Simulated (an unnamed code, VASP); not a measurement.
**Hf2CF2 in two plane-wave programs**

Wanted: the spread between two codes on one cell, functional and k mesh. The cell is taken from a series of runs on this material, whose earlier steps may have relaxed, scaled, displaced or heated it; both programs get it as it stands.

Calculated with the unnamed code; plane waves, with VASP 6.6.1 beside it; PBEsol.

## Step 1: Set-up

The cell holds 5 atoms: 1 C, 2 Hf and 2 F. Cell: a = 3.234 Å, b = 3.234 Å, c = 33.200 Å, α = 90.0°, β = 90.0°, γ = 120.0°. Vacuum lies along c.

As a file:

```xyz
5
Lattice="3.2341 0.0000 0.0000 -1.6170 2.8008 0.0000 0.0000 0.0000 33.2000" Properties=species:S:1:pos:R:3
C     0.0000    0.0000   10.0000
Hf    0.0000    1.8672   11.1973
Hf    1.6170    0.9336    8.8027
F     1.6170    0.9336   12.5288
F     0.0000    1.8672    7.4712
```

## Step 2: VASP: zone-centre phonons, PBEsol

Second derivatives magnify differences that forces hide, and they need a tight electronic threshold.

Lines of VASP's logs that name or quote its potential files are left out.

Input file INCAR:

```
SYSTEM = Hf2CF2
PREC = Accurate
ENCUT = 600
EDIFF = 1E-08
NELM = 120
ISMEAR = 1
SIGMA = 0.15
LREAL = .FALSE.
ALGO = Normal
GGA = PS
NBANDS = 25
LASPH = .TRUE.
LORBIT = 11
LWAVE = .FALSE.
LCHARG = .FALSE.
ISIF = 2
IBRION = 8
GGA_COMPAT = .FALSE.
NELMDL = -8
KPAR = 2
```

Input file POSCAR:

```
Hf2CF2
1.0
    3.2340904496      0.0000000000      0.0000000000
   -1.6170452248      2.8008044875      0.0000000000
    0.0000000000      0.0000000000     33.2000000000
C Hf F
1 2 2
Direct
    0.0000000000      0.0000000000      0.3012048193
    0.3333333333      0.6666666667      0.3372672532
    0.6666666667      0.3333333333      0.2651423854
    0.6666666667      0.3333333333      0.3773728541
    0.3333333333      0.6666666667      0.2250367845
```

Input file KPOINTS:

```
Automatic mesh
0
Gamma
12 12 1
0 0 0
```

The projector-augmented-wave data sets are C, Hf_pv and F (PBE family, release 64).

Command:

```bash
$ mpirun -np 2 vasp_std
```

Numbers of over 12 decimals in the logs are rounded to 6 here.

Output:

```text
[banner, memory and clock lines left out]
running    2 mpi-ranks, on    1 nodes
 distrk:  each k-point on    1 cores,    2 groups
 distr:  one band on    1 cores,    1 groups

 POSCAR found type information on POSCAR C HfF
 POSCAR found :  3 types and       5 ions
|                                                                             |
|               ----> ADVICE to this user running VASP <----                  |
|                                                                             |
|     You enforced a specific xc type in the INCAR file but a different       |
|     [... a line on the potential file left out ...]
|     I HOPE YOU KNOW WHAT YOU ARE DOING!                                     |
|                                                                             |

 LDA part: xc-table for (Slater+PW92), standard interpolation
 POSCAR, INCAR and KPOINTS ok, starting setup
 FFT: planning ... GRIDC
 FFT: planning ... GRID_SOFT
 FFT: planning ... GRID
 WAVECAR not read
 entering main loop
       N       E                     dE             d eps       ncg     rms          rms(c)
DAV:   1     0.294993993170E+03    0.29499E+03   -0.19948E+04  1198   0.134E+03
DAV:   2    -0.176246150107E+02   -0.31262E+03   -0.30701E+03  1295   0.299E+02
DAV:   3    -0.518904717371E+02   -0.34266E+02   -0.34078E+02  1196   0.954E+01
DAV:   4    -0.525379690554E+02   -0.64750E+00   -0.64484E+00  1235   0.149E+01
DAV:   5    -0.525509712049E+02   -0.13002E-01   -0.12991E-01  1244   0.200E+00
DAV:   6    -0.525514584636E+02   -0.48726E-03   -0.48713E-03  1252   0.382E-01
DAV:   7    -0.525514813965E+02   -0.22933E-04   -0.22928E-04  1260   0.749E-02
DAV:   8    -0.525514825848E+02   -0.11883E-05   -0.11886E-05  1260   0.175E-02    0.758E+01
DAV:   9    -0.460698026057E+02    0.64817E+01   -0.30465E+01  1064   0.269E+01    0.508E+01
DAV:  10    -0.459439670197E+02    0.12584E+00   -0.28597E+00  1337   0.110E+01    0.686E+00
DAV:  11    -0.458725983162E+02    0.71369E-01   -0.54595E-01  1249   0.415E+00    0.233E+00
DAV:  12    -0.458642714656E+02    0.83269E-02   -0.30354E-02  1314   0.114E+00    0.114E+00
DAV:  13    -0.458617619014E+02    0.25096E-02   -0.81691E-03  1322   0.550E-01    0.441E-01
DAV:  14    -0.458603759389E+02    0.13860E-02   -0.22176E-03  1292   0.237E-01    0.193E-01
[...]
DAV:  23    -0.458623116564E+02   -0.14796E-04   -0.39300E-07  1131   0.222E-03    0.871E-04
DAV:  24    -0.458623203146E+02   -0.86582E-05   -0.23132E-07  1043   0.161E-03    0.159E-03
DAV:  25    -0.458623224985E+02   -0.21840E-05   -0.40308E-08  1123   0.705E-04    0.561E-04
DAV:  26    -0.458623230194E+02   -0.52083E-06   -0.21461E-09   988   0.274E-04    0.795E-05
DAV:  27    -0.458623233760E+02   -0.35660E-06   -0.33283E-09   894   0.195E-04    0.609E-05
DAV:  28    -0.458623234226E+02   -0.46628E-07    0.22449E-10   947   0.856E-05    0.580E-05
DAV:  29    -0.458623234685E+02   -0.45922E-07    0.24143E-10   865   0.786E-05    0.158E-05
DAV:  30    -0.458623234725E+02   -0.39963E-08    0.60478E-10   886   0.309E-05
   1 F= -.45862323E+02 E0= -.45861391E+02  d E =-.279826E-02
 Linear response reoptimize wavefunctions to high precision
DAV:   1    -0.458623234800E+02   -0.74715E-08    0.62561E-10   795   0.324E-05
DAV:   2    -0.458623234799E+02    0.12005E-09    0.65060E-10   764   0.993E-06
DAV:   3    -0.458623234799E+02   -0.61846E-10    0.64207E-10   711   0.398E-06
 Linear response DOF=           6
 Linear response progress:
  Degree of freedom:   1/  6
       N       E                     dE             d eps       ncg     rms          rms(c)
RMM:   1    -0.121843146267E+00   -0.12184E+00    0.77804E-02  4638   0.141E+00
RMM:   2    -0.120169283917E+00    0.16739E-02   -0.80968E-03  3707   0.282E-01    0.749E-01
RMM:   3    -0.120401498976E+00   -0.23222E-03   -0.15078E-03  3432   0.133E-01    0.440E-01
RMM:   4    -0.121507724680E+00   -0.11062E-02   -0.12952E-03  3538   0.132E-01    0.357E-02
RMM:   5    -0.121242922070E+00    0.26480E-03   -0.62003E-05  3568   0.307E-02    0.184E-02
RMM:   6    -0.121155201954E+00    0.87720E-04   -0.11060E-05  3839   0.124E-02    0.527E-03
[...]
RMM:  16    -0.139894221934E+00   -0.16744E-06   -0.53110E-08  1836   0.234E-04    0.259E-04
RMM:  17    -0.139894037547E+00    0.18439E-06   -0.37800E-08  1762   0.142E-04    0.205E-04
RMM:  18    -0.139893935174E+00    0.10237E-06   -0.29185E-09  1801   0.865E-05    0.347E-05
RMM:  19    -0.139893921042E+00    0.14132E-07   -0.40317E-08  1828   0.466E-05    0.388E-05
RMM:  20    -0.139893948970E+00   -0.27928E-07   -0.57831E-09  1659   0.311E-05    0.183E-05
RMM:  21    -0.139893960247E+00   -0.11277E-07   -0.13199E-09  1750   0.320E-05    0.107E-05
RMM:  22    -0.139893953912E+00    0.63354E-08   -0.30428E-08  1657   0.260E-05    0.522E-06
 first order change of Fermi-energy  -0.51917E-04
 force on displaced ion       1 direction 3 :   0.000  -0.000 -16.488
 Linear response progress:
  Degree of freedom:   3/  6
       N       E                     dE             d eps       ncg     rms          rms(c)
RMM:   1    -0.210203905177E+00   -0.21020E+00    0.38134E+00  4380   0.959E+00
RMM:   2    -0.205469424404E+00    0.47345E-02   -0.43488E-02  5579   0.105E+00    0.561E-01
RMM:   3    -0.205414089148E+00    0.55335E-04   -0.22133E-03  6446   0.165E-01    0.316E-01
[...]
RMM:  23    -0.204758012641E+00    0.21816E-09   -0.63975E-08  6230   0.456E-05    0.545E-07
 first order change of Fermi-energy  -0.14223E-03
 force on displaced ion       2 direction 1 : -12.197   0.038  -0.009
 Linear response progress:
  Degree of freedom:   4/  6
       N       E                     dE             d eps       ncg     rms          rms(c)
RMM:   1    -0.294641726189E+00   -0.29464E+00    0.36103E+00  1126   0.955E+00
RMM:   2    -0.291283014793E+00    0.33587E-02   -0.49517E-02  1430   0.115E+00    0.762E-01
RMM:   3    -0.290991257423E+00    0.29176E-03   -0.24444E-03  1651   0.195E-01    0.547E-01
RMM:   4    -0.290669122369E+00    0.32214E-03   -0.80815E-04  1819   0.126E-01    0.244E-01
RMM:   5    -0.290544074945E+00    0.12505E-03   -0.28457E-05  1940   0.590E-02    0.402E-02
RMM:   6    -0.290576252330E+00   -0.32177E-04   -0.16469E-04  1789   0.315E-02    0.329E-02
RMM:   7    -0.290573584300E+00    0.26680E-05    0.30229E-05  1949   0.103E-02    0.222E-02
RMM:   8    -0.290595492041E+00   -0.21908E-04   -0.15078E-05  1881   0.810E-03    0.385E-03
RMM:   9    -0.290588335838E+00    0.71562E-05    0.36015E-05  1878   0.325E-03    0.373E-03
RMM:  10    -0.290603066302E+00   -0.14730E-04   -0.24650E-05  1846   0.569E-03    0.291E-03
RMM:  11    -0.290604229993E+00   -0.11637E-05   -0.23698E-06  1775   0.234E-03    0.180E-03
RMM:  12    -0.290613017749E+00   -0.87878E-05   -0.50934E-05  1823   0.299E-03    0.482E-04
RMM:  13    -0.290607969387E+00    0.50484E-05    0.10450E-06  1790   0.111E-03    0.673E-04
RMM:  14    -0.290608601595E+00   -0.63221E-06   -0.23414E-06  1834   0.783E-04    0.183E-04
RMM:  15    -0.290608280531E+00    0.32106E-06   -0.10293E-06  1872   0.619E-04    0.135E-04
RMM:  16    -0.290608319338E+00   -0.38807E-07   -0.78361E-07  1894   0.371E-04    0.158E-04
RMM:  17    -0.290608512020E+00   -0.19268E-06    0.70008E-07  1922   0.174E-04    0.271E-05
RMM:  18    -0.290608598675E+00   -0.86655E-07    0.45886E-07  1868   0.227E-04    0.474E-05
RMM:  19    -0.290608575647E+00    0.23028E-07    0.12707E-06  1937   0.830E-05    0.253E-05
RMM:  20    -0.290608687596E+00   -0.11195E-06    0.11859E-07  1880   0.107E-04    0.669E-06
RMM:  21    -0.290608722218E+00   -0.34622E-07   -0.14840E-07  1886   0.747E-05    0.902E-06
RMM:  22    -0.290608696339E+00    0.25879E-07    0.92682E-08  1838   0.603E-05    0.557E-06
RMM:  23    -0.290608692255E+00    0.40833E-08    0.60907E-08  1869   0.420E-05    0.141E-06
 first order change of Fermi-energy   0.51490E+01
 force on displaced ion       2 direction 3 :  -0.000   0.000 -25.472
 Linear response progress:
  Degree of freedom:   5/  6
       N       E                     dE             d eps       ncg     rms          rms(c)
RMM:   1    -0.541278541245E+00   -0.54128E+00    0.50578E-01  7263   0.378E+00
RMM:   2    -0.521409553946E+00    0.19869E-01   -0.27716E-02  5425   0.965E-01    0.346E-01
RMM:   3    -0.522787500914E+00   -0.13779E-02   -0.14367E-03  6459   0.166E-01    0.258E-01
RMM:   4    -0.524637810704E+00   -0.18503E-02   -0.30982E-04  5975   0.987E-02    0.270E-02
RMM:   5    -0.524295046906E+00    0.34276E-03   -0.29386E-05  6194   0.235E-02    0.215E-02
RMM:   6    -0.524245760131E+00    0.49287E-04   -0.26775E-06  6692   0.719E-03    0.150E-02
RMM:   7    -0.524259624342E+00   -0.13864E-04   -0.15529E-07  6762   0.235E-03    0.523E-03
RMM:   8    -0.524267556849E+00   -0.79325E-05   -0.60228E-09  6778   0.108E-03    0.109E-03
RMM:   9    -0.524269718219E+00   -0.21614E-05    0.94631E-09  6818   0.379E-04    0.180E-04
RMM:  10    -0.524271449411E+00   -0.17312E-05   -0.16086E-08  6596   0.220E-04    0.557E-05
RMM:  11    -0.524271705283E+00   -0.25587E-06    0.90604E-08  7055   0.943E-05    0.235E-05
RMM:  12    -0.524271613502E+00    0.91781E-07    0.52346E-08  6890   0.616E-05    0.555E-06
RMM:  13    -0.524271668520E+00   -0.55018E-07    0.12660E-10  6937   0.462E-05    0.462E-06
RMM:  14    -0.524271676651E+00   -0.81306E-08    0.92371E-09  6532   0.420E-05    0.154E-06
 first order change of Fermi-energy   0.10945E-03
 force on displaced ion       4 direction 1 :  -3.015  -0.001   0.017
 Linear response progress:
  Degree of freedom:   6/  6
       N       E                     dE             d eps       ncg     rms          rms(c)
RMM:   1    -0.587645877449E+00   -0.58765E+00    0.49466E-01  1858   0.377E+00
RMM:   2    -0.565571862299E+00    0.22074E-01   -0.26127E-02  1435   0.950E-01    0.361E-01
RMM:   3    -0.566496446019E+00   -0.92458E-03   -0.14844E-03  1651   0.182E-01    0.284E-01
RMM:   4    -0.567590181877E+00   -0.10937E-02   -0.71218E-04  1589   0.122E-01    0.658E-02
RMM:   5    -0.567450569005E+00    0.13961E-03   -0.52217E-05  1641   0.383E-02    0.446E-02
RMM:   6    -0.567349323796E+00    0.10125E-03   -0.39097E-06  1678   0.105E-02    0.276E-02
RMM:   7    -0.567156177690E+00    0.19315E-03   -0.13404E-06  1692   0.119E-02    0.466E-03
RMM:   8    -0.567159412954E+00   -0.32353E-05   -0.61967E-07  1618   0.415E-03    0.198E-03
RMM:   9    -0.567121350522E+00    0.38062E-04   -0.23917E-06  1683   0.539E-03    0.222E-03
RMM:  10    -0.567089726112E+00    0.31624E-04   -0.49653E-07  1594   0.336E-03    0.887E-04
RMM:  11    -0.567072532654E+00    0.17193E-04   -0.60555E-07  1628   0.235E-03    0.752E-04
RMM:  12    -0.567058979852E+00    0.13553E-04   -0.15683E-08  1780   0.189E-03    0.542E-04
RMM:  13    -0.567058094432E+00    0.88542E-06    0.32829E-07  1667   0.597E-04    0.177E-04
RMM:  14    -0.567056295674E+00    0.17988E-05    0.35126E-07  1786   0.758E-04    0.968E-05
[...]
RMM:  20    -0.567054853011E+00    0.32853E-07    0.10574E-06  1706   0.984E-05    0.548E-06
RMM:  21    -0.567054853240E+00   -0.22874E-09    0.69891E-07  1695   0.726E-05    0.233E-06
RMM:  22    -0.567054855875E+00   -0.26352E-08    0.56575E-07  1679   0.691E-05    0.246E-06
RMM:  23    -0.567054853360E+00    0.25150E-08    0.51902E-07  1601   0.616E-05    0.594E-07
RMM:  24    -0.567054855136E+00   -0.17763E-08    0.43832E-07  1617   0.606E-05    0.400E-07
RMM:  25    -0.567054855036E+00    0.10029E-09    0.36769E-07  1524   0.595E-05    0.170E-07
RMM:  26    -0.567054855356E+00   -0.32040E-09    0.38797E-07  1544   0.594E-05    0.193E-07
RMM:  27    -0.567054855506E+00   -0.15005E-09    0.34969E-07  1373   0.589E-05    0.874E-08
 first order change of Fermi-energy  -0.32076E+01
 force on displaced ion       4 direction 3 :  -0.000   0.000  -9.685
 Linear response finished
```

Hardware: 2 MPI ranks of Intel Xeon Platinum 8488C (Sapphire Rapids), shared host.

[end of part 1 of 3]

[Lines on the potential files, build, host, timing and source positions are cut from VASP's logs without a mark.]

[Logs are printed without paths, hosts, clocks, repeated set-up lines and the standing remarks that a program may print on its own settings, such as how far it seeks lower states.]

[Hosts, paths, dates, database ids (printed as entryN), source tags and the programs' standing remarks are cut or masked in the printed files.]

[VASP runs that did not converge can be left out without a line of their own.]
